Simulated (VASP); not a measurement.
Data:

```
CELL_PARAMETERS angstrom
      0.00000     2.06004     2.06004
      2.06004     0.00000     2.06004
      2.06004     2.06004     0.00000
ATOMIC_POSITIONS crystal
  V  0.00000 0.00000 0.00000
  N  0.50000 0.50000 0.50000
```

Calculation: PBE GGA, VASP's PBE PAW potentials (set 64) (plane waves; VASP 6.6.1). Numerical set-up: 600 eV cut-off, 18×18×18 Γ-centred mesh, first-order Methfessel-Paxton smearing of 0.10 eV, potentials V_sv N.

Each row applies one change to this cell, which was relaxed at other settings and keeps the small stress of the first row; at a fixed cut-off the stress holds a Pulay part, so it need not integrate to ΔE exactly. Stress is in GPa, positive when the cell is compressed.

```json
[
 {"change": "none", "ΔE (meV/atom)": "0.0", "σxx": "-0.26", "σyy": "-0.26", "σzz": "-0.26", "largest shear component, with its sign (GPa)": "0.00"},
 {"change": "biaxial strain of +0.5 % in the xy plane", "ΔE (meV/atom)": "1.1", "σxx": "-4.15", "σyy": "-4.15", "σzz": "-1.66", "largest shear component, with its sign (GPa)": "0.00"},
 {"change": "biaxial strain of -0.5 % in the xy plane", "ΔE (meV/atom)": "1.2", "σxx": "3.87", "σyy": "3.87", "σzz": "1.22", "largest shear component, with its sign (GPa)": "0.00"},
 {"change": "biaxial strain of +1.0 % in the xy plane", "ΔE (meV/atom)": "4.2", "σxx": "-7.79", "σyy": "-7.79", "σzz": "-3.02", "largest shear component, with its sign (GPa)": "0.00"},
 {"change": "biaxial strain of -1.0 % in the xy plane", "ΔE (meV/atom)": "4.6", "σxx": "8.25", "σyy": "8.25", "σzz": "2.83", "largest shear component, with its sign (GPa)": "0.00"},
 {"change": "biaxial strain of +1.5 % in the xy plane", "ΔE (meV/atom)": "9.3", "σxx": "-11.15", "σyy": "-11.15", "σzz": "-4.41", "largest shear component, with its sign (GPa)": "0.00"},
 {"change": "biaxial strain of -1.5 % in the xy plane", "ΔE (meV/atom)": "10.5", "σxx": "12.82", "σyy": "12.82", "σzz": "4.53", "largest shear component, with its sign (GPa)": "0.00"},
 {"change": "biaxial strain of +2.0 % in the xy plane", "ΔE (meV/atom)": "16.2", "σxx": "-14.23", "σyy": "-14.23", "σzz": "-5.88", "largest shear component, with its sign (GPa)": "0.00"},
 {"change": "biaxial strain of -2.0 % in the xy plane", "ΔE (meV/atom)": "18.9", "σxx": "17.69", "σyy": "17.69", "σzz": "6.39", "largest shear component, with its sign (GPa)": "0.00"},
 {"change": "biaxial strain of +2.5 % in the xy plane", "ΔE (meV/atom)": "24.8", "σxx": "-17.03", "σyy": "-17.03", "σzz": "-7.45", "largest shear component, with its sign (GPa)": "0.00"},
 {"change": "biaxial strain of -2.5 % in the xy plane", "ΔE (meV/atom)": "29.9", "σxx": "22.87", "σyy": "22.87", "σzz": "8.29", "largest shear component, with its sign (GPa)": "0.00"},
 {"change": "biaxial strain of +3.0 % in the xy plane", "ΔE (meV/atom)": "35.0", "σxx": "-19.56", "σyy": "-19.56", "σzz": "-9.10", "largest shear component, with its sign (GPa)": "0.00"},
 {"change": "biaxial strain of -3.0 % in the xy plane", "ΔE (meV/atom)": "43.6", "σxx": "28.45", "σyy": "28.45", "σzz": "10.20", "largest shear component, with its sign (GPa)": "0.00"}
]
```

Failed runs are left out, and for metals the shear rows, which the mesh's noise covers.

The compound is VN in the rock salt structure, which distorts at low temperature. The run is not spin-polarised, so no magnetic state was tried. VASP warned that the highest band is occupied, so more bands are needed.
